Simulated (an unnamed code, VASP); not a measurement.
# C3N4: VASP beside the unnamed code

Wanted: the spread between two codes on one cell, functional and k mesh. The cell is taken from a series of runs on this material, whose earlier steps may have relaxed, scaled, displaced or heated it; both programs get it as it stands.

Calculated with the unnamed code; plane waves, with VASP 6.6.1 beside it; HSE06.

### 1. Starting point

The cell holds 7 atoms: 3 C and 4 N. Its edges and angles: a = 4.782 Å, b = 4.782 Å, c = 23.200 Å, α = 90.0°, β = 90.0°, γ = 120.0°. Vacuum lies along c.

As a file:

```cif
data_structure
_symmetry_space_group_name_H-M 'P 1'
_symmetry_Int_Tables_number 1
_cell_length_a 4.7817
_cell_length_b 4.7817
_cell_length_c 23.2000
_cell_angle_alpha 90.000
_cell_angle_beta 90.000
_cell_angle_gamma 120.000
_cell_volume 459.39
loop_
_atom_site_label
_atom_site_type_symbol
_atom_site_fract_x
_atom_site_fract_y
_atom_site_fract_z
_atom_site_occupancy
C1 C 0.18652 0.84326 0.50000 1
C2 C 0.65674 0.31348 0.50000 1
C3 C 0.65674 0.84326 0.50000 1
N4 N 0.33680 0.16320 0.50000 1
N5 N 0.33680 0.67361 0.50000 1
N6 N 0.82639 0.16320 0.50000 1
N7 N 0.83333 0.66667 0.50000 1
```

### 2. VASP: single point, HSE06

A single point takes one fixed geometry, so differences don't come from the geometry; what else differs is listed under the comparison.

Lines of VASP's logs that name or quote its potential files are left out.

The run reads the wave functions of an earlier VASP run, which isn't shown here.

Contents of INCAR:

```
SYSTEM = C3N4
PREC = Accurate
ENCUT = 520
EDIFF = 1E-06
NELM = 100
ISMEAR = 0
SIGMA = 0.01
LREAL = .FALSE.
ALGO = Normal
LHFCALC = .TRUE.
AEXX = 0.25
GGA = PE
HFSCREEN = 0.208
LASPH = .TRUE.
NBANDS = 23
PRECFOCK = Fast
LORBIT = 11
LWAVE = .FALSE.
LCHARG = .FALSE.
ISIF = 2
LDIPOL = .TRUE.
IDIPOL = 3
DIPOL = 0.5 0.5 0.5
LVHAR = .TRUE.
```

Contents of POSCAR:

```
C3N4
1.0
    4.7816677628      0.0000000000      0.0000000000
   -2.3908338814      4.1410457550      0.0000000000
    0.0000000000      0.0000000000     23.2000000000
C N
3 4
Direct
    0.1865246384      0.8432623192      0.5000000000
    0.6567376808      0.3134753616      0.5000000000
    0.6567376808      0.8432623192      0.5000000000
    0.3368037031      0.1631962969      0.5000000000
    0.3368037031      0.6736074062      0.5000000000
    0.8263925938      0.1631962969      0.5000000000
    0.8333333333      0.6666666667      0.5000000000
```

Contents of KPOINTS:

```
Automatic mesh
0
Gamma
3 3 1
0 0 0
```

PAW data sets: C and N (PBE family, release 64).

Launch:

```bash
$ export OMP_NUM_THREADS=3
$ mpirun -np 1 vasp_std
```

Numbers of over 12 decimals in the logs are rounded to 6 here.

Log:

```text
[banner, memory and clock lines left out]
running    1 mpi-ranks, on    1 nodes
 distrk:  each k-point on    1 cores,    1 groups
 distr:  one band on    1 cores,    1 groups
 Offloading initialized ...    1 GPUs detected
 POSCAR found type information on POSCAR C N
 POSCAR found :  2 types and       7 ions
 LDA part: xc-table for (Slater+PW92), standard interpolation
 found WAVECAR, reading the header
 POSCAR, INCAR and KPOINTS ok, starting setup
 FFT: planning ... GRIDC
 FFT: planning ... GRID_SOFT
 FFT: planning ... GRID
 reading WAVECAR
 the WAVECAR file was read successfully
 initial charge from wavefunction
 entering main loop
       N       E                     dE             d eps       ncg     rms          rms(c)
DAV:   1    -0.703033979557E+02   -0.70303E+02   -0.10974E+00   181   0.852E+00    0.126E+00
DAV:   2    -0.703093135971E+02   -0.59156E-02   -0.76506E-02   175   0.182E+00    0.810E-01
DAV:   3    -0.703045469565E+02    0.47666E-02   -0.12708E-02   145   0.652E-01    0.436E-01
DAV:   4    -0.703043266041E+02    0.22035E-03   -0.27595E-03   180   0.316E-01    0.247E-01
DAV:   5    -0.703041173767E+02    0.20923E-03   -0.27925E-04   180   0.120E-01    0.137E-01
DAV:   6    -0.703040571409E+02    0.60236E-04   -0.15420E-04   152   0.783E-02    0.715E-02
DAV:   7    -0.703040517457E+02    0.53952E-05   -0.19853E-05   162   0.304E-02    0.395E-02
DAV:   8    -0.703040495839E+02    0.21618E-05   -0.36048E-06   145   0.139E-02    0.223E-02
DAV:   9    -0.703040504297E+02   -0.84580E-06   -0.14235E-06   104   0.855E-03
   1 F= -.70304050E+02 E0= -.70304050E+02  d E =-.170972E-53
```

Parts of OUTCAR (step 2):

```text
ion  position               nearest neighbor table
   1  0.187  0.843  0.500-   4 1.33   5 1.33   7 1.46
   2  0.657  0.313  0.500-   4 1.33   6 1.33   7 1.46
   3  0.657  0.843  0.500-   6 1.33   5 1.33   7 1.46
   4  0.337  0.163  0.500-   1 1.33   2 1.33
   5  0.337  0.674  0.500-   3 1.33   1 1.33
   6  0.826  0.163  0.500-   3 1.33   2 1.33
   7  0.833  0.667  0.500-   3 1.46   2 1.46   1 1.46

  LATTYP: Found a hexagonal cell.
 ALAT       =     4.7816677628
 C/A-ratio  =     4.8518636490

 Subroutine GETGRP returns: Found 12 space group operations
 (whereof  4 operations were pure point group operations)

The static configuration has the point symmetry C_2v.
 The point group associated with its full space group is D_3h.

 Found      3 irreducible k-points:

   k-points           NKPTS =      3   k-points in BZ     NKDIM =      9   number of bands    NBANDS=     23

   dimension x,y,z NGX =    36 NGY =   36 NGZ =  180
   dimension x,y,z NGXF=    72 NGYF=   72 NGZF=  360

   ENCUT  =  520.0 eV  38.22 Ry    6.18 a.u.   8.89  8.89 43.14*2*pi/ulx,y,z

   NELECT =      32.0000    total number of electrons

 k-points in reciprocal lattice and weights: Automatic mesh
   0.00000000  0.00000000  0.00000000       0.111
   0.33333333  0.00000000  0.00000000       0.667
   0.33333333  0.33333333  0.00000000       0.222

  exchange ACFDT corr.  =         0.00000000  see jH, gK, PRB 81, 115126

 dipolmoment           0.000000      0.000000     -0.000000 electrons x Angstroem

 average (electrostatic) potential at core
       1 -57.3144       2 -57.3144       3 -57.3144       4 -67.4137       5 -67.4137
       6 -67.4137       7 -69.4963

 E-fermi :  -4.3945

 k-point     1 :       0.0000    0.0000    0.0000
  band No.  band energies     occupation
    ...
     12      -7.8179      2.00000
     13      -7.8179      2.00000
     14      -6.9465      2.00000
     15      -4.5027      2.00000
     16      -4.5027      2.00000
     17      -1.2949      0.00000
     18      -1.2949      0.00000
     19       0.4575      0.00000
     20       1.1073      0.00000
     21       1.3105      0.00000
    ...

 k-point     2 :       0.3333    0.0000    0.0000
  band No.  band energies     occupation
    ...
     12      -9.9423      2.00000
     13      -8.0056      2.00000
     14      -6.5253      2.00000
     15      -6.3400      2.00000
     16      -4.8604      2.00000
     17      -0.6522      0.00000
     18       0.4048      0.00000
     19       1.4149      0.00000
     20       2.0804      0.00000
     21       2.2831      0.00000
    ...

 k-point     3 :       0.3333    0.3333    0.0000
  band No.  band energies     occupation
    ...
     12      -8.6258      2.00000
     13      -8.2492      2.00000
     14      -8.1717      2.00000
     15      -5.7315      2.00000
     16      -5.6478      2.00000
     17      -0.8570      0.00000
     18       1.9579      0.00000
     19       3.0766      0.00000
     20       3.2303      0.00000
     21       3.7049      0.00000
    ...

  Total       -3.8799880     -3.8799880     -0.0858666      0.0000000      0.0000000      0.0000000
  in kB      -13.5320488    -13.5320488     -0.2994728      0.0000000      0.0000000      0.0000000
  external PRESSURE =      -9.1211901 kB  Pullay stress =       0.0000000 kB

  energy-cutoff  :      520.00
  volume of cell :      459.39
      direct lattice vectors                 reciprocal lattice vectors
     4.781667763  0.000000000  0.000000000     0.209132054  0.120742448 -0.000000000
    -2.390833881  4.141045755  0.000000000     0.000000000  0.241484895  0.000000000
     0.000000000  0.000000000 23.200000000     0.000000000 -0.000000000  0.043103448

 POSITION                                       TOTAL-FORCE (eV/Angst)
 -----------------------------------------------------------------------------------
     -1.12420      3.49199     11.60000         0.050670      0.029254     -0.000000
      2.39083      1.29812     11.60000         0.000000     -0.058508      0.000000
      1.12420      3.49199     11.60000        -0.050670      0.029254     -0.000000
      1.22031      0.67580     11.60000         0.526587     -0.304025      0.000000
      0.00000      2.78944     11.60000         0.000000      0.608050     -0.000000
      3.56136      0.67580     11.60000        -0.526587     -0.304025      0.000000
      2.39083      2.76070     11.60000         0.000000      0.000000      0.000000
 -----------------------------------------------------------------------------------
    total drift:                               -0.000026     -0.000007     -0.000000

  FREE ENERGIE OF THE ION-ELECTRON SYSTEM (eV)
  ---------------------------------------------------
  free  energy   TOTEN  =       -70.3040504297 eV

  energy  without entropy=      -70.3040504297  energy(sigma->0) =      -70.30405043

 vacuum level on the upper side and lower side of the slab         1.156         1.156

 total charge
# of ion       s       p       d       tot
------------------------------------------
    1        0.852   1.701   0.000   2.553
    2        0.852   1.701   0.000   2.553
    3        0.852   1.701   0.000   2.553
    4        1.270   2.702   0.000   3.972
    5        1.270   2.702   0.000   3.972
    6        1.270   2.702   0.000   3.972
    7        1.195   2.692   0.000   3.887
--------------------------------------------------
tot          7.563  15.900   0.000  23.463
```

### 3. The unnamed code: single point, HSE06

The unnamed code runs on its PAW soft_1 files.

The same cell, functional and mesh now go to the unnamed code, which takes its cutoff from its data sets.

Contents of input.yaml:

```yaml
crystal:
  lattice:
    - [4.7816677628, 0.0, 0.0]
    - [-2.3908338814, 4.141045755, 0.0]
    - [0.0, 0.0, 23.2]
  atoms:
    - { symbol: C, position: [0.1865246384, 0.8432623192, 0.5] }
    - { symbol: C, position: [0.6567376808, 0.3134753616, 0.5] }
    - { symbol: C, position: [0.6567376808, 0.8432623192, 0.5] }
    - { symbol: "N", position: [0.3368037031, 0.1631962969, 0.5] }
    - { symbol: "N", position: [0.3368037031, 0.6736074062, 0.5] }
    - { symbol: "N", position: [0.8263925938, 0.1631962969, 0.5] }
    - { symbol: "N", position: [0.8333333333, 0.6666666667, 0.5] }
  periodic: [true, true, false]
kpoints:
  mp_grid: { grid: [3, 3, 1] }
  band_path:
    path: [[0.0, 0.0, 0.0], [0.5, 0.0, 0.0], [0.3333333333, 0.3333333333, 0.0]]
    npoints: 1
hamiltonian:
  xc: hse06
  pseudopotentials: { kind: paw, paw: { folder: soft_1 } }
scf:
  occupations: { method: fixed }
  n_extra_bands: 6
  convergence: { dr2_threshold: 1.0e-10 }
output:
  eigenvalues: true
  write_density: true
  write_potential: true
  elf: true
  volumetric_format: npy
```

Launch:

```bash
$ dft run input.yaml --threads 4 --pin off --max-ram 17510MiB --backend cpu --events-out ev --progress --plain --runs-dir out
```

Log:

```text
scf.n_extra_bands = 6 over 16 filled bands (N_el = 32.0): the run solves 22 bands
Engine: dft, aarch64-unknown-linux-gnu
Pseudopotentials: kind: paw
Pseudopotential: C, paw, valence charge 4, recommended cutoff 420 eV (normal), soft_1/C.paw
Pseudopotential: N, paw, valence charge 5, recommended cutoff 420 eV (normal), soft_1/N.paw
Functional definition: HSE06
  parameter a = 0.25
  parameter omega = 0.11/bohr
  exchange = pbe_x - a*pbe_x_sr(omega) + a*exact_x_sr(omega)
  correlation = pbe_c
davidson cushion auto → on  (no smearing: the cushion is to keep the highest requested band from converging to the state above it; pin scf.eigensolver.cushion to override)
Crystal: 7 atoms, lattice volume = 459.386 Å³
Basis set: ecut = 420 eV, 8879 PW (Γ)
Bands: 22, of which v1, the nominal top of the filled ones, is band 16 counted from 1 (15 counted from 0)
Symmetry: 12 space group operations
Space group: P-6m2 (ITA 187), of the structure as read, at distance tolerance 7.7e-5 Å
k-points: 3 of 9 (time reversal used)
Non-local potential: C, projectors of the file, l = 0: 2, l = 1: 2, l = 2: 1
Non-local potential: N, projectors of the file, l = 0: 2, l = 1: 2, l = 2: 1
PAW form: soft (Blöchl's): semilocal exchange-correlation on the pseudo side does not see the compensation charge
PAW frozen core: C, regenerated for the run's functional, and the local potential with it (the file was generated under x = pbe(κ = 0.804, μ = 0.219515), c = pbe(β = 0.066725))
PAW frozen core: N, regenerated for the run's functional, and the local potential with it (the file was generated under x = pbe(κ = 0.804, μ = 0.219515), c = pbe(β = 0.066725))
PAW one-centre angular grid: C, 110 points (default); XC on 64 Gauss nodes
PAW one-centre angular grid: N, 110 points (default); XC on 64 Gauss nodes
Initial density: superposition of atomic densities (neutral atoms: chi_scale 0, normalization atom)
Initial wavefunctions: pseudopotential atomic-orbital guess
Functional: x = pbe(κ = 0.804, μ = 0.219515), c = pbe(β = 0.066725), warm-up for x = pbe(κ = 0.804, μ = 0.219515) + 0.25 (exact − pbe) at short range (hse, ω = 0.207870 Å⁻¹), c = pbe(β = 0.066725); HSE06 as pw.x's `hse` composes it (authors' and Libxc's form: `xc: wpbeh`)
iter 1 solved again at ethr=4.07e-2 eV; its pass at ethr=1.00e-1 eV (dr2=1.30e1 eV) is discarded
SCF iter   1: F=—  HF=-2290.583239 eV  |F-HF|=—  |Δ(HF+E_count)|=         —  Δρ=5.70e-2  dr2=1.30e1  ethr=4.07e-2  ⟨swp⟩=2.7  Hψ=395  notcnv=0
preconditioner: auto → none  [insulator: Δε(μ)=3.846 eV  Ē_g=16.212 eV  n_scr=54 (ndim 8)  ℏωp=9.8 eV  f_vac=0.810]
SCF iter   2: F=—  HF=-2287.160970 eV  |F-HF|=—  |Δ(HF+E_count)|=    3.42e0  Δρ=3.41e-2  dr2=3.74e0  ethr=4.07e-2  ⟨swp⟩=5.0  Hψ=191  notcnv=0  defer=1
SCF iter   3: F=—  HF=-2286.346227 eV  |F-HF|=—  |Δ(HF+E_count)|=   8.15e-1  Δρ=1.21e-2  dr2=4.13e-1  ethr=1.17e-2  ⟨swp⟩=4.0  Hψ=184  notcnv=0  defer=6
SCF iter   4: F=—  HF=-2286.285577 eV  |F-HF|=—  |Δ(HF+E_count)|=   6.06e-2  Δρ=5.48e-3  dr2=8.23e-2  ethr=1.29e-3  ⟨swp⟩=4.3  Hψ=190  notcnv=0  defer=8
iter 5 solved again at ethr=1.36e-5 eV; its pass at ethr=2.57e-4 eV (dr2=4.36e-3 eV) is discarded
SCF iter   5: F=—  HF=-2286.271750 eV  |F-HF|=—  |Δ(HF+E_count)|=   1.38e-2  Δρ=1.72e-3  dr2=4.28e-3  ethr=1.36e-5  ⟨swp⟩=4.7  Hψ=370  notcnv=0  defer=7
SCF iter   6: F=-2286.272266 eV  HF=-2286.272227 eV  |F-HF|=3.82e-5  |Δ(HF+E_count)|=   4.78e-4  Δρ=3.75e-4  dr2=1.87e-4  ethr=1.34e-5  ⟨swp⟩=4.0  Hψ=163  notcnv=0  defer=5
SCF 1 stopped early in 6 iterations: F = -2286.272266 eV  dr2 = 1.87e-4
  greatest PAW one-centre occupation: 0.817 electrons in one spin orbital (limit 2), on the N atom at site 5 (counted from 0), in its partial waves of l = 0
Initial density: handed on by an earlier stage of this run
Initial wavefunctions: those handed on with the density
Functional: x = pbe(κ = 0.804, μ = 0.219515) + 0.25 (exact − pbe) at short range (hse, ω = 0.207870 Å⁻¹), c = pbe(β = 0.066725); HSE06 as pw.x's `hse` composes it (authors' and Libxc's form: `xc: wpbeh`)
Exchange kernel: α = 0.2500, screened, ω = 0.2079 Å⁻¹, Wigner–Seitz truncation, v(0) = 1024.0120 eV·Å³, q-mesh 3×3×1, nearest image of the exchange supercell L = 14.35 Å, pair-density grid 24×24×108, without the augmentation charges, whose exchange is taken in its separable form by FFT convolution over the k-point mesh (sized by the pseudopotential files, 30×30×160 at the most)
Frozen-core exchange: fock
SCF iter   1: F=—  HF=-2285.575133 eV  |F-HF|=—  |Δ(HF+E_count)|=         —  Δρ=4.26e-3  dr2=5.41e-2  ethr=5.84e-6  ⟨swp⟩=12.7  Hψ=407  notcnv=0
preconditioner: auto → none  [insulator: Δε(μ)=3.269 eV  Ē_g=16.169 eV  n_scr=54 (ndim 8)  ℏωp=9.8 eV  f_vac=0.829]
SCF iter   2: F=—  HF=-2285.554773 eV  |F-HF|=—  |Δ(HF+E_count)|=   2.04e-2  Δρ=8.74e-4  dr2=2.68e-3  ethr=5.84e-6  ⟨swp⟩=5.3  Hψ=278  notcnv=0  defer=1
[...]
SCF iter   5: F=—  HF=-2285.567485 eV  |F-HF|=—  |Δ(HF+E_count)|=   3.33e-4  Δρ=1.15e-4  dr2=4.52e-5  ethr=8.64e-8  ⟨swp⟩=5.0  Hψ=251  notcnv=0  defer=4
SCF iter   6: F=-2285.567471 eV  HF=-2285.567471 eV  |F-HF|=3.41e-7  |Δ(HF+E_count)|=   1.34e-5  Δρ=1.67e-5  dr2=2.85e-6  ethr=8.64e-8  ⟨swp⟩=4.0  Hψ=205  notcnv=0  defer=1
SCF 2 stopped early in 6 iterations: F = -2285.567471 eV  dr2 = 2.85e-6
  greatest PAW one-centre occupation: 0.820 electrons in one spin orbital (limit 2), on the N atom at site 5 (counted from 0), in its partial waves of l = 0
hybrid outer 1: dexx = +1.566e-2 eV, tail = 4.34e-5 eV
Exchange kernel: α = 0.2500, screened, ω = 0.2079 Å⁻¹, Wigner–Seitz truncation, v(0) = 1024.0120 eV·Å³, q-mesh 3×3×1, nearest image of the exchange supercell L = 14.35 Å, pair-density grid 24×24×108, without the augmentation charges, whose exchange is taken in its separable form by FFT convolution over the k-point mesh (sized by the pseudopotential files, 30×30×160 at the most)
Frozen-core exchange: fock
SCF iter   1: F=—  HF=-2285.567536 eV  |F-HF|=—  |Δ(HF+E_count)|=         —  Δρ=2.66e-5  dr2=1.08e-6  ethr=6.78e-7  ⟨swp⟩=3.7  Hψ=168  notcnv=0
preconditioner: auto → none  [insulator: Δε(μ)=3.239 eV  Ē_g=16.235 eV  n_scr=54 (ndim 8)  ℏωp=9.8 eV  f_vac=0.830]
SCF iter   2: F=—  HF=-2285.567536 eV  |F-HF|=—  |Δ(HF+E_count)|=   7.90e-8  Δρ=9.19e-6  dr2=1.84e-7  ethr=3.25e-9  ⟨swp⟩=5.7  Hψ=236  notcnv=0  defer=2
SCF iter   3: F=—  HF=-2285.567536 eV  |F-HF|=—  |Δ(HF+E_count)|=   3.53e-9  Δρ=2.50e-6  dr2=6.70e-8  ethr=4.31e-10  ⟨swp⟩=3.3  Hψ=198  notcnv=0  defer=2
SCF iter   4: F=—  HF=-2285.567537 eV  |F-HF|=—  |Δ(HF+E_count)|=   3.80e-7  Δρ=1.99e-6  dr2=9.76e-9  ethr=4.46e-11  ⟨swp⟩=5.3  Hψ=269  notcnv=0  defer=4
iter 5 solved again at ethr=1.00e-12 eV; its pass at ethr=2.55e-11 eV (dr2=1.81e-10 eV) is discarded
SCF iter   5: F=—  HF=-2285.567537 eV  |F-HF|=—  |Δ(HF+E_count)|=   3.04e-9  Δρ=3.05e-7  dr2=1.31e-9  ethr=1.00e-12  ⟨swp⟩=5.7  Hψ=373  notcnv=0
SCF iter   6: F=—  HF=-2285.567537 eV  |F-HF|=—  |Δ(HF+E_count)|=   1.01e-8  Δρ=4.34e-7  dr2=3.03e-10  ethr=1.00e-12  ⟨swp⟩=9.0  Hψ=295  notcnv=0
SCF iter   7: F=-2285.567537 eV  HF=-2285.567537 eV  |F-HF|=3.77e-11  |Δ(HF+E_count)|=  1.26e-10  Δρ=7.53e-8  dr2=9.66e-11  ethr=1.00e-12  ⟨swp⟩=3.3  Hψ=185  notcnv=0
SCF 3 converged in 7 iterations: F = -2285.567537 eV  dr2 = 9.66e-11
  greatest PAW one-centre occupation: 0.820 electrons in one spin orbital (limit 2), on the N atom at site 4 (counted from 0), in its partial waves of l = 0
hybrid outer 2: dexx = +6.557e-7 eV, tail = 1.31e-8 eV, Δε = 2.14e-3 eV (about 4.23e-5 eV left of the loop's levels)
NSCF: frozen V_eff on 3 k-points
WARN: The output density's exchange-correlation potential varies sharply where the density is thin. Do not read a vacuum level from v_tot or v_xc, or from such a field of the output density. On a cell that repeats whose density bears no net charge and no dipole along the vacuum's axis use v_es (v_loc + v_h of the components); under efield.dipole_correction with no amplitude use v_es + v_field, which holds any externa [...]
hybrid SCF converged: 2 outer / 13 inner (+6 warm-up), last move |dexx| = 6.56e-7 eV, tail = 1.31e-8 eV
Stability not checked: this state was not tested for a lower state beside it, because the functional holds exact exchange (a hybrid, or Hartree-Fock), whose exchange loop this test does not read (fock_operator; see scf.lower_state_search)
Free energy (F): -2285.567537 eV
Frozen-core exchange: fock
Harris-Foulkes:  -2285.567537 eV  (|F-HF|=3.73e-11)
Internal energy: -2285.567537 eV  (E = F + TS)
E sigma→0 (E₀):  -2285.567537 eV
Fermi energy:    -5.685146 eV
--- Per-component energies (eV) ---
  E_band       = -509.398886
  E_kinetic    = 779.545769
  E_local      = -25806.254382  (includes V_loc(G=0)·N_el)
  E_nonlocal   = 205.987279
  E_hartree    = 12467.395316
  E_xc         = -301.349214
  E_vxc        = -373.780584  (∫ρ·V_xc dr)
  E_exx        = -80.509340  (= α·E_x^exact, valence–valence)
  E_paw        = -803.462047  (= ΣΔE_a)
  E_vpaw       = -88.672412  (= ΣTr[D̂ρ^β])
  E_aug_tail   = 0.003799  (compensation charges beyond the density's cutoff)
  E_ewald      = 11253.215524
  E_core_change = -0.140241  (= ΣΔE_core)
  E_smearing   = -0.000000  (= −TS)
  E_closure    = -0.000000  (closes the sum)
  Σ components = -2285.567537   (vs F -2285.567537, Δ=4.55e-13)
--- Band table (eV) ---
  k-point 0: bands = [... 12 lower, -8.9692, -8.1048, -5.6851, -5.6851, -2.4458, -2.4458, -0.7266, -0.1111, ... 2 higher]
  k-point 1: bands = [... 12 lower, -9.1569, -7.7066, -7.4968, -6.0463, -1.8044, -0.7484, 0.2316, 0.8622, ... 2 higher]
  k-point 2: bands = [... 12 lower, -9.4366, -9.3530, -6.8870, -6.8304, -2.0106, 0.8040, 1.9012, 2.0504, ... 2 higher]
  the weakly bound empty levels are not read free of the cell's end (exact_exchange)
```

Run time: 42 s. Hardware: 4 threads of Arm Neoverse V1, shared host; peak memory 0.85 GiB.

### 4. Side by side

Known differences besides the potentials themselves: exact exchange at q = 0 is treated differently, which shows on coarse meshes; VASP keeps PBE cores, the unnamed code makes them for the functional; fixed occupations in the unnamed code, narrow Gaussian smearing in VASP; the unnamed code cuts the interaction across the vacuum, VASP repeats the sheet with a dipole correction (LDIPOL); the cutoff is 420 eV in the unnamed code and 520 eV in VASP; VASP takes a coarser grid for exact exchange (PRECFOCK = Fast). Total energies have different zeros and are not compared.

Compared:

```tsv
quantity	unnamed code	VASP	difference
gap on the k mesh (eV)	3.239	3.208	+0.032
```

A gap on the mesh is an upper bound, since the band edges may lie between its points. Where the cell holds vacuum, a pressure given here is an average over it and none of the material.

### 5. What came out

| Item | Value |
| --- | --- |
| difference in gap on the k mesh (single point, HSE06) | 0.032 eV |

**Reading.** The difference in gap on the k mesh is 0.032 eV (single point, HSE06), within the 0.08 eV picked in this series as the mark of a large difference. How closely two codes agree says nothing of how well the functional describes the real material.

[Lines on the potential files, build, host, timing and source positions are cut from VASP's logs without a mark.]

[Logs are printed without paths, hosts, clocks, repeated set-up lines and the standing remarks that a program may print on its own settings, such as how far it seeks lower states.]

[Hosts, paths, dates, database ids (printed as entryN), source tags and the programs' standing remarks are cut or masked in the printed files.]

[VASP runs that did not converge can be left out without a line of their own.]
